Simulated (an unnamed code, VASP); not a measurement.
# OsRu (Os-Ru stack, (111) layers) in two plane-wave programs, part 2 of 2

Wanted: the spread between two codes on one cell, functional and k mesh. The cell is taken from a series of runs on this material, whose earlier steps may have relaxed, scaled, displaced or heated it; both programs get it as it stands.

VASP 6.6.1 and the unnamed code.

So far: Starting point; VASP: zone-centre phonons, PBEsol.

**3. The unnamed code: zone-centre phonons, PBEsol**

Level of this step: the unnamed code beside VASP: Kohn-Sham DFT, plane waves, PBEsol (unnamed code).

The unnamed code runs on its default PAW (the set named soft_2) files.

The same cell, functional, mesh and smearing now go to the unnamed code, which takes its cutoff from its data sets.

The input, input.yaml:

```yaml
crystal:
  lattice:
    - [2.6456690708, 0.0, 0.0]
    - [-1.3228345354, 2.2912166253, 0.0]
    - [0.0, 0.0, 28.1645393932]
  atoms:
    - { symbol: Os, position: [0.0, 0.0, 0.1979616443] }
    - { symbol: Ru, position: [0.3333333333, 0.6666666667, 0.2700832903] }
  periodic: [true, true, false]
kpoints:
  mp_grid: { grid: [8, 8, 1] }
hamiltonian:
  xc: pbesol
scf:
  occupations: { method: methfessel_paxton, width: 0.2 }
output:
  eigenvalues: true
phonons:
  method: dfpt
  qmesh: [2, 2, 1]
  temperatures: { t_max: 1000, t_step: 50 }
  qpath:
    path:
      - [0.0, 0.0, 0.0]
      - [0.5, 0.0, 0.0]
      - [0.33333333, 0.33333333, 0.0]
      - [0.0, 0.0, 0.0]
    npoints: 10
```

The run is started by

```sh
dft run input.yaml --threads 4 --pin off --max-ram 16384MiB --backend cpu --events-out ev --progress --plain --runs-dir out
```

Numbers of over 12 decimals in the logs are rounded to 6 here.

What it wrote:

```text
Engine: dft, aarch64-unknown-linux-gnu
Pseudopotentials: kind: paw
Pseudopotential: Os, paw, valence charge 16, recommended cutoff 420 eV (normal), Os.paw
Pseudopotential: Ru, paw, valence charge 16, recommended cutoff 420 eV (normal), Ru.paw
Functional definition: PBEsol
  exchange = pbesol_x
  correlation = pbesol_c
Crystal: 2 atoms, lattice volume = 170.728 Å³
Basis set: ecut = 420 eV, 3425 PW (Γ), exchange–correlation on 36×36×384 points (8 copies of the dense FFT grid, shifted against one another)
Bands: 20, of which v1, the nominal top of the filled ones, is band 16 counted from 1 (15 counted from 0)
Symmetry: 6 space group operations
k-points: 10 of 64 (time reversal used)
Non-local potential: Os, projectors of the file, l = 0: 3, l = 1: 2, l = 2: 2, l = 3: 1
Non-local potential: Ru, projectors of the file, l = 0: 3, l = 1: 2, l = 2: 2, l = 3: 1
PAW form: soft (Blöchl's): semilocal exchange-correlation on the pseudo side does not see the compensation charge
PAW frozen core: Os, regenerated for the run's functional, and the local potential with it (the file was generated under x = pbe(κ = 0.804, μ = 0.219515), c = pbe(β = 0.066725))
PAW frozen core: Ru, regenerated for the run's functional, and the local potential with it (the file was generated under x = pbe(κ = 0.804, μ = 0.219515), c = pbe(β = 0.066725))
PAW one-centre angular grid: Os, 590 points (default); XC on 64 Gauss nodes
PAW one-centre angular grid: Ru, 590 points (default); XC on 64 Gauss nodes
Initial density: superposition of atomic densities (neutral atoms: chi_scale 0, normalization atom), corrected by the library's trained network
Initial wavefunctions: pseudopotential atomic-orbital guess
Functional: x = pbesol(κ = 0.804, μ = 0.123457), c = pbesol(β = 0.046)
SCF iter   1: F=—  HF=-17065.365692 eV  |F-HF|=—  |Δ(HF+E_count)|=         —  Δρ=1.10e-2  dr2=2.44e0  ethr=1.77e-3  ⟨swp⟩=11.9  Hψ=1610  notcnv=0
preconditioner: auto → LDOS  [metal: Δε(μ)=0.041 eV  Ē_g=5.617 eV  σ=0.200 eV  W_gap=0.17  n_scr=18 (ndim 8)  ℏωp=11.4 eV  f_vac=0.773  D(μ)=2.74/eV (n_scr^D=14)  β→1.0]
SCF iter   2: F=—  HF=-17065.286015 eV  |F-HF|=—  |Δ(HF+E_count)|=   7.97e-2  S|Δr|=    0.00e0  Δρ=5.51e-3  dr2=3.54e-2  ethr=1.77e-3  ⟨swp⟩=3.5  Hψ=418  notcnv=0  defer=1
SCF iter   3: F=—  HF=-17065.289050 eV  |F-HF|=—  |Δ(HF+E_count)|=   3.04e-3  S|Δr|=    0.00e0  Δρ=2.12e-3  dr2=4.88e-2  ethr=1.10e-4  ⟨swp⟩=4.0  Hψ=518  notcnv=0  defer=1
SCF iter   4: F=—  HF=-17065.285860 eV  |F-HF|=—  |Δ(HF+E_count)|=   3.19e-3  S|Δr|=    0.00e0  Δρ=5.94e-4  dr2=8.65e-4  ethr=1.10e-4  ⟨swp⟩=2.9  Hψ=335  notcnv=0  defer=1
SCF iter   5: F=—  HF=-17065.285842 eV  |F-HF|=—  |Δ(HF+E_count)|=   1.81e-5  S|Δr|=    0.00e0  Δρ=1.20e-4  dr2=9.93e-5  ethr=2.70e-6  ⟨swp⟩=4.2  Hψ=501  notcnv=0  defer=1
SCF iter   6: F=—  HF=-17065.285839 eV  |F-HF|=—  |Δ(HF+E_count)|=   2.62e-6  S|Δr|=    0.00e0  Δρ=5.18e-5  dr2=6.48e-6  ethr=3.10e-7  ⟨swp⟩=3.2  Hψ=413  notcnv=0  defer=1
SCF iter   7: F=—  HF=-17065.285840 eV  |F-HF|=—  |Δ(HF+E_count)|=   9.02e-7  S|Δr|=    0.00e0  Δρ=1.94e-5  dr2=2.08e-6  ethr=2.03e-8  ⟨swp⟩=4.1  Hψ=505  notcnv=0  defer=1
SCF iter   8: F=—  HF=-17065.285836 eV  |F-HF|=—  |Δ(HF+E_count)|=   4.20e-6  S|Δr|=    0.00e0  Δρ=5.72e-6  dr2=7.98e-8  ethr=6.51e-9  ⟨swp⟩=3.2  Hψ=386  notcnv=0  defer=1
SCF iter   9: F=—  HF=-17065.285836 eV  |F-HF|=—  |Δ(HF+E_count)|=   3.79e-7  S|Δr|=    0.00e0  Δρ=1.52e-6  dr2=6.99e-9  ethr=2.49e-10  ⟨swp⟩=4.1  Hψ=487  notcnv=0  defer=1
SCF iter  10: F=—  HF=-17065.285836 eV  |F-HF|=—  |Δ(HF+E_count)|=   2.70e-8  S|Δr|=    0.00e0  Δρ=3.51e-7  dr2=8.92e-11  ethr=2.18e-11  ⟨swp⟩=4.0  Hψ=482  notcnv=0  defer=1
SCF iter  11: F=-17065.285836 eV  HF=-17065.285836 eV  |F-HF|=1.49e-9  |Δ(HF+E_count)|=   8.76e-9  S|Δr|=    0.00e0  Δρ=7.06e-8  dr2=6.11e-12  ethr=1.00e-12  ⟨swp⟩=18.6  Hψ=1940  notcnv=0
SCF 1 converged in 11 iterations: F = -17065.285836 eV  dr2 = 6.11e-12
  greatest PAW one-centre occupation: 1.000 electrons in one spin orbital (limit 2), on the Os atom at site 0 (counted from 0), in its partial waves of l = 0
phonons: the bands overlap, so this run is a metal and interpolates without the dipole-dipole term. If the crystal is really an insulator or semiconductor, its LO-TO splitting is missing
NSCF: frozen V_eff on 10 k-points
NSCF: frozen V_eff on 21 k-points
DFPT response loops at q = (0, 0, 0) (fractional): preconditioner auto → none (partly filled bands, converged f_vac=0.771); β = 0.50; Broyden in place of MSR1
NSCF: frozen V_eff on 42 k-points
DFPT response loops at q = (0, -0.5, 0) (fractional): mixed as the last ones told, above
SCF converged after 11 iterations
Stability not checked: this state was not tested for a lower state beside it, because cold or Methfessel-Paxton smearing, or corrected tetrahedra, fill the levels in a way that the test cannot read (fill_not_monotonic; see scf.lower_state_search)
Free energy (F): -17065.285836 eV
Harris-Foulkes:  -17065.285836 eV  (|F-HF|=1.49e-9)
Internal energy: -17065.282757 eV  (E = F + TS)
E sigma→0 (E₀):  -17065.285066 eV
Entropy (-TS):   -0.003079 eV (-1.540 meV/atom)
Fermi energy:    -5.033818 eV
--- Per-component energies (eV) ---
  E_band       = -1072.108696
  E_kinetic    = 1075.760309
  E_local      = -90292.334571  (includes V_loc(G=0)·N_el)
  E_nonlocal   = 347.843824
  E_hartree    = 44375.831144
  E_xc         = -452.709890
  E_vxc        = -519.757912  (∫ρ·V_xc dr)
  E_paw        = -12279.921935  (= ΣΔE_a)
  E_vpaw       = -435.282451  (= ΣTr[D̂ρ^β])
  E_aug_tail   = -0.000275  (compensation charges beyond the density's cutoff)
  E_ewald      = 40159.747408
  E_core_change = 0.501229  (= ΣΔE_core)
  E_smearing   = -0.003079  (= −TS)
  E_closure    = 0.000000  (closes the sum)
  Σ components = -17065.285836   (vs F -17065.285836, Δ=0.00e0)
--- Band table (eV; the first three rows and the last of 10) ---
  k-point 0: bands = [... 12 lower, -8.0675, -7.7523, -7.7523, -6.8094, -5.2952, -5.2952, -4.4884, -3.5124]
  k-point 1: bands = [... 12 lower, -7.8641, -7.6169, -7.3495, -6.8999, -5.9165, -5.4256, -4.8001, -3.4665]
  k-point 2: bands = [... 12 lower, -7.9034, -7.2738, -7.1030, -6.0210, -6.0095, -4.9342, -3.7251, -3.4424]
  k-point 9: bands = [... 12 lower, -7.9929, -7.4732, -7.0881, -5.0540, -4.2447, -3.8915, 1.7076, 2.4569]
--- Phonons (Γ-DFPT): 4 representative perturbations + reference (Σ response iterations 21) ---
  ASR residual: 2.806e-5 → 0.000e0 eV/Å²; symmetrization residual: 2.611e-5 eV/Å²
  ASR residual per site (eV/Å²): 2.81e-5 2.50e-5
  Γ frequencies (cm⁻¹): 0.00 0.00 0.00 138.11 138.11 274.43
--- Phonons (arbitrary-q DFPT): 2 irreducible q on the 2×2×1 mesh ---
  q = [0.0000, 0.0000, 0.0000] (star 1, of the zone-centre solve; hermiticity 2.86e-6, symmetrization 2.47e-13): -0.00 -0.00 0.00 138.11 138.11 274.43
  q = [0.0000, -0.5000, 0.0000] (star 3, 6 solved perturbations on 21 of 64 k-point pairs; hermiticity 4.91e-6, symmetrization 1.55e-9): 87.20 98.93 139.94 151.56 178.71 216.63
  sum rule: each row above includes the acoustic sum rule's correction from the zone centre's row sums; it moved no ω² by more than (0.26 cm⁻¹)²
  mesh force constants: q→R imaginary residual 9.38e-18; ASR residual 2.806e-5 → 0.000e0 eV/Å²; symmetrization residual 1.066e-14 eV/Å²
  interpolated dispersion: 31 rows × 6 modes
  density of states and harmonic sums: on the 28×28×1 q-mesh, interpolated from the force constants of a 2×2×1 supercell (no non-analytic term)
  largest difference from the sums on the solved wave vectors: F 1.79e-1 eV, S 2.43e-4 and C_V 6.43e-5 eV/K
  zero-point energy: 0.050933 eV/cell   skipped modes (ω ≤ 0): 3   left out of the sums: 6.38e-4 of the cell's modes: C_V's classical limit lies that fraction below 3 k_B per atom; for a crystal, a wire or a layer, F and S can be off by more, and a phonons.interpolated_qmesh denser along its periods is the remedy for the sampling
```

Run time: 30 s. Hardware: 4 threads of Arm Neoverse V1, shared host; peak memory 0.72 GiB.

**4. Comparison**

Known differences besides the potentials themselves: the unnamed code cuts the interaction across the vacuum, VASP repeats the sheet without a dipole correction; VASP's run holds the zone centre alone; the data sets hold 32 valence electrons in the unnamed code (on its default PAW (the set named soft_2) files) and 22 in VASP; the cutoff is 420 eV in the unnamed code and 600 eV in VASP; the unnamed code makes its cores anew for this functional, VASP keeps those of its PBE data sets. Total energies have different zeros and are not compared.

The two programs side by side:

| quantity | unnamed code | VASP | difference |
| --- | --- | --- | --- |
| optical mode 1 to 2 (cm⁻¹) | 138.1 | 139.5 | -1.00 % |
| optical mode 3 (cm⁻¹) | 274.4 | 278.8 | -1.55 % |

Modes are paired by rising frequency, not by their patterns, so a pair may set unlike modes beside each other; they are those without the splitting of longitudinal modes. Where the cell holds vacuum, a pressure given here is an average over it and none of the material.

**5. Outcome**

```yaml
r_m_s_difference_of_the_optical_zone_centre_modes_each_program_s_sorted_by_frequency_zone_centre_phonons_pbesol: 2.7 cm⁻¹
difference_in_optical_mode_3_zone_centre_phonons_pbesol: -1.6 %
```

The r.m.s. difference of the optical zone-centre modes, each program's sorted by frequency is 2.7 cm⁻¹ (zone-centre phonons, PBEsol). The data sets hold unlike numbers of valence electrons (32 in the unnamed code and 22 in VASP), so part of the differences may come from the potentials. Among the rows given in per cent, the largest difference of the zone-centre phonons, PBEsol pair is in optical mode 3, -1.6 %. Such differences can come from data sets, numerical settings and the points named under the comparisons, not from the functional's error against experiment.

[Lines on the potential files, build, host, timing and source positions are cut from VASP's logs without a mark.]

[Logs are printed without paths, hosts, clocks, repeated set-up lines and the standing remarks that a program may print on its own settings, such as how far it seeks lower states.]

[Hosts, paths, dates, database ids (printed as entryN), source tags and the programs' standing remarks are cut or masked in the printed files.]

[VASP runs that did not converge can be left out without a line of their own.]
